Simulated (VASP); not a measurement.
Computed with PBE GGA, VASP's PBE PAW potentials (set 64) (plane waves; VASP).

The input files of a VASP run:

File POSCAR:
```
MnAs
11.9425490
  0.2964169542   0.0000000000   0.0000000000
 -0.1482084771   0.2567045779   0.0000000000
  0.0000000000   0.0000000000   1.0000000000
Mn As
4 4
Direct
  0.3333330000   0.6666670000   0.1250000000
  0.6666670000   0.3333330000   0.6250000000
  0.6666670000   0.3333330000   0.8750000000
  0.3333330000   0.6666670000   0.3750000000
  0.0000000000   0.0000000000   0.0000000000
  0.0000000000   0.0000000000   0.5000000000
  0.3333330000   0.6666670000   0.7500000000
  0.6666670000   0.3333330000   0.2500000000
```

**INCAR**
```
LORBIT=11   # lm-projected
ISIF=2   # forces and stress, cell fixed
SYSTEM=MnAs
ALGO=Normal
ISPIN=2
EDIFF=1E-6
LREAL=.False.
LMAXMIX=4   # l cut-off of mixed one-centre charges
ENCUT=180   # plane-wave cut-off (eV)
MAGMOM=4.0 4.0 4.0 4.0 0.0 0.0 0.0 0.0
GGA=PE
LASPH=.True.
ISMEAR=0
LCHARG=.False.
PREC=Accurate
LWAVE=.False.
NELM=100   # most electronic steps
SIGMA=0.272   # width (eV)
```

### KPOINTS
```
Automatic mesh
0
Gamma
7 7 2
0 0 0
```

POTCAR, in this order: Mn_pv As (PBE.64 set). Program: vasp_std.

Output of the run:

### OSZICAR
```
       N       E                     dE             d eps       ncg     rms          rms(c)
DAV:   1     0.406764565022E+03    0.40676E+03   -0.23745E+04  3832   0.721E+02
DAV:   2    -0.278376086365E+02   -0.43460E+03   -0.40616E+03  3853   0.260E+02
DAV:   3    -0.547951424190E+02   -0.26958E+02   -0.26196E+02  3775   0.622E+01
DAV:   4    -0.553594735262E+02   -0.56433E+00   -0.56094E+00  3625   0.776E+00
DAV:   5    -0.553640618463E+02   -0.45883E-02   -0.45853E-02  3714   0.757E-01    0.348E+01
DAV:   6    -0.541332292826E+02    0.12308E+01   -0.11754E+02  3418   0.612E+01    0.311E+01
DAV:   7    -0.449387640482E+02    0.91945E+01   -0.48124E+01  3342   0.428E+01    0.120E+01
DAV:   8    -0.451933463177E+02   -0.25458E+00   -0.43112E+00  3444   0.822E+00    0.604E+00
DAV:   9    -0.452927692679E+02   -0.99423E-01   -0.11538E+00  3447   0.556E+00    0.165E+00
DAV:  10    -0.453291317422E+02   -0.36362E-01   -0.80110E-02  3511   0.112E+00    0.792E-01
DAV:  11    -0.453284259920E+02    0.70575E-03   -0.10354E-02  3507   0.573E-01    0.372E-01
DAV:  12    -0.453296538051E+02   -0.12278E-02   -0.27889E-03  3386   0.259E-01    0.127E-01
DAV:  13    -0.453295866473E+02    0.67158E-04   -0.47301E-04  3603   0.115E-01    0.611E-02
DAV:  14    -0.453296456264E+02   -0.58979E-04   -0.13087E-04  3223   0.537E-02    0.166E-02
DAV:  15    -0.453296472847E+02   -0.16583E-05   -0.10178E-05  3278   0.109E-02    0.110E-02
DAV:  16    -0.453296535993E+02   -0.63146E-05   -0.79624E-07  1812   0.427E-03    0.806E-03
DAV:  17    -0.453296533388E+02    0.26053E-06   -0.44275E-07  1719   0.323E-03
   1 F= -.45329653E+02 E0= -.45190342E+02  d E =-.278623E+00  mag=    12.1005
```

**OUTCAR**
```
------------------------ aborting loop because EDIFF is reached ----------------------------------------
  FORCE on cell =-STRESS in cart. coord.  units (eV):
  Direction    XX          YY          ZZ          XY          YZ          ZX
  --------------------------------------------------------------------------------------
  Total     -133.5251583   -133.5251223   -136.5427464      0.0000000      0.0000000      0.0000000
  in kB    -1650.6155575  -1650.6151131  -1687.9184751      0.0000000      0.0000000      0.0000000
  external PRESSURE =   -1663.0497152 kB  Pullay stress =       0.0000000 kB
  volume of cell :      129.61
      direct lattice vectors                 reciprocal lattice vectors
     3.539974000  0.000000000  0.000000000     0.282487950  0.163094516  0.000000000
    -1.769987000  3.065707000  0.000000000     0.000000000  0.326189032  0.000000000
     0.000000000  0.000000000 11.942549000     0.000000000  0.000000000  0.083734218
 POSITION                                       TOTAL-FORCE (eV/Angst)
 -----------------------------------------------------------------------------------
     -0.00000      2.04381      1.49282        -0.000000     -0.000000     -0.095100
      1.76999      1.02190      7.46409        -0.000000      0.000000     -0.095100
      1.76999      1.02190     10.44973         0.000000      0.000000      0.095100
     -0.00000      2.04381      4.47846         0.000000     -0.000000      0.095100
      0.00000      0.00000      0.00000         0.000000      0.000000     -0.000000
      0.00000      0.00000      5.97127         0.000000      0.000000     -0.000000
     -0.00000      2.04381      8.95691         0.000000      0.000000     -0.000000
      1.76999      1.02190      2.98564         0.000000     -0.000000     -0.000000
 -----------------------------------------------------------------------------------
    total drift:                               -0.001211      0.000449     -0.000008
  FREE ENERGIE OF THE ION-ELECTRON SYSTEM (eV)
  ---------------------------------------------------
  free  energy   TOTEN  =       -45.3296533388 eV

  energy  without entropy=      -45.0510305145  energy(sigma->0) =      -45.19034193

 total charge

# of ion       s       p       d       tot
------------------------------------------
    1        0.276   6.348   5.349  11.973
    2        0.276   6.348   5.349  11.973
    3        0.276   6.348   5.349  11.973
    4        0.276   6.348   5.349  11.973
    5        1.237   1.576   0.051   2.864
    6        1.237   1.576   0.051   2.864
    7        1.241   1.552   0.055   2.849
    8        1.241   1.552   0.055   2.849
--------------------------------------------------
tot          6.060  31.647  21.611  59.318

 magnetization (x)

# of ion       s       p       d       tot
------------------------------------------
    1        0.048   0.020   3.077   3.145
    2        0.048   0.020   3.077   3.145
    3        0.048   0.020   3.077   3.145
    4        0.048   0.020   3.077   3.145
    5        0.010  -0.110   0.007  -0.092
    6        0.010  -0.110   0.007  -0.092
    7        0.012  -0.138   0.005  -0.121
    8        0.012  -0.138   0.005  -0.121
--------------------------------------------------
tot          0.235  -0.415  12.333  12.153
```
(Selected blocks of OUTCAR.)

At this cut-off the stress carries a Pulay error, which pulls relaxed volumes low. The moments were started parallel, and other spin orders were not tried in this run.

The structure was generated: MnAs was put into an ordered model structure, which need not be its known phase. The cell was not relaxed at this level. The run is one of a series of settings (ENCUT = 180 against the base run), some of them coarse on purpose.
